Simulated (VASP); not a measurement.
Crystal: TiRhC.

```
Ti Rh C
1.0
     3.29838    0.00000    0.00000
     0.00000    3.29838    0.00000
     0.00000    0.00000    3.44448
Ti Rh C
1 1 1
Direct
  0.50000 0.50000 0.00000
  0.00000 0.00000 0.00000
  0.50000 0.50000 0.50000
```

The cell was built by a generator and needn't be a form met in nature.

The cell isn't the ideal one: species swapped into the LuCoC type (P4/mmm, No. 123).

- Program: VASP 6.6.1
- Task: relaxation of cell and atoms
- Functional: PBE
- Potentials or basis: VASP PAW PBE potentials, release 64 (Ti_sv, Rh_pv, C)
- Cutoff: 600 eV
- k mesh: 6 × 6 × 6
- Occupations: gaussian, width 0.1 eV
- Spin: no spin polarisation

At the start: pressure 55.5 GPa; volume 12.49 Å³/atom.

Question: Where does the relaxation end?

Answer: Over 8 steps the energy falls by 730.7 meV/atom and the volume is 16.65 Å³/atom (+33.3 %); space group P4/mmm (No. 123, to 0.05 Å).

The path:
```tsv
step	energy change (eV)	largest force (eV/Å)	pressure (GPa)	volume (Å³)
1	0.0000	0.0000	55.47	37.47
2	-1.0203	0.0000	-18.25	65.76
3	-2.1559	0.0000	-2.17	51.34
4	-2.1570	0.0000	-1.51	51.03
5	-2.1902	0.0000	-0.74	50.24
6	-2.1909	0.0000	-0.85	50.34
7	-2.1917	0.0000	0.53	49.75
8	-2.1920	0.0000	0.03	49.95
```

Final structure:
```
Ti Rh C
1.0
     3.49785    0.00000    0.00000
     0.00000    3.49785    0.00000
     0.00000    0.00000    4.08273
Ti Rh C
1 1 1
Direct
  0.50000 0.50000 0.00000
  0.00000 0.00000 0.00000
  0.50000 0.50000 0.50000
```

Caveat: the volume moved by over 15 % at a fixed basis, so the end points are rough.

Run time: the PBE cell relaxation behind this (3 atoms in its input) needed 1.7 min (wall time) on one MPI rank of Intel Xeon 6975P-C (Granite Rapids). Launch command: `mpirun -np 1 vasp_std > vasp.out`. The host was shared with other jobs.
